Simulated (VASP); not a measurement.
VASP runs on CaCd$_{3}$O$_{4}$ (space group Cmmm) share one base input (LDA (Ceperley-Alder, Perdew-Zunger), plane waves, VASP's LDA PAW potentials (set 64)) and change the settings named in each case.

INCAR:
```
SYSTEM = CaCd3O4
PREC = Accurate
ENCUT = 400
EDIFF = 1E-6
NELM = 100
ALGO = Normal
LREAL = .FALSE.
LASPH = .TRUE.
ISMEAR = 0
SIGMA = 0.136
LMAXMIX = 4
LWAVE = .FALSE.
LCHARG = .FALSE.
ISIF = 2
```

File KPOINTS:
```
Automatic mesh
0
Gamma
4 4 7
0 0 0
```

File POSCAR:
```
CaCd3O4
1
    3.3336500000    -4.7338900000     0.0000000000
    3.3336500000     4.7338900000     0.0000000000
    0.0000000000     0.0000000000     3.3704800000
Ca Cd O
1 3 4
Direct
  0.5000000000   0.5000000000   0.0000000000
  0.0000000000   0.5000000000   0.5000000000
  0.5000000000   0.0000000000   0.5000000000
  0.0000000000   0.0000000000   0.0000000000
  0.2494400000   0.7505600000   0.0000000000
  0.7505600000   0.2494400000   0.0000000000
  0.7485300000   0.7485300000   0.5000000000
  0.2514700000   0.2514700000   0.5000000000
```

POTCAR, in this order: Ca_sv Cd O (LDA.64 set). Program: vasp_std.

```tsv
change	E(σ→0) (eV/atom)	pressure (GPa)	−TS (eV)
base run	-5.2907	-10.60	-0.0019
GGA = PS, POTCAR Ca_sv Cd O (PBE.64 set)	-4.8841	-5.96	-0.0020
GGA_COMPAT = .FALSE., LNONCOLLINEAR = .TRUE., LSORBIT = .TRUE., MAGMOM = 0.0 0.0 0.0 0.0 0.0 0.0 0.0 0.0 0.0 0.0 0.0 0.0 0.0 0.0 0.0 0.0 0.0 0.0 0.0 0.0 0.0 0.0 0.0 0.0, program vasp_ncl	-5.3011	-10.62	-0.0019
KPOINTS 3×3×4 Γ-centred mesh	-5.2883	-10.55	-0.0054
```
 Energies of different potentials or functionals have different zeros.  At 400 eV the pressure can carry a Pulay error.

Left out are runs that ran out of time, are held back, or changed the cell or the kind of run, fixed moments of cells without a moment, rows past the twelfth, gaps on odd meshes, pressures of charged cells and columns that move by less than the noise.

The structure comes from a computed database's CaCd3O4 entry (Cmmm); how it stands against other phases isn't given here. The cell was not relaxed at this level.
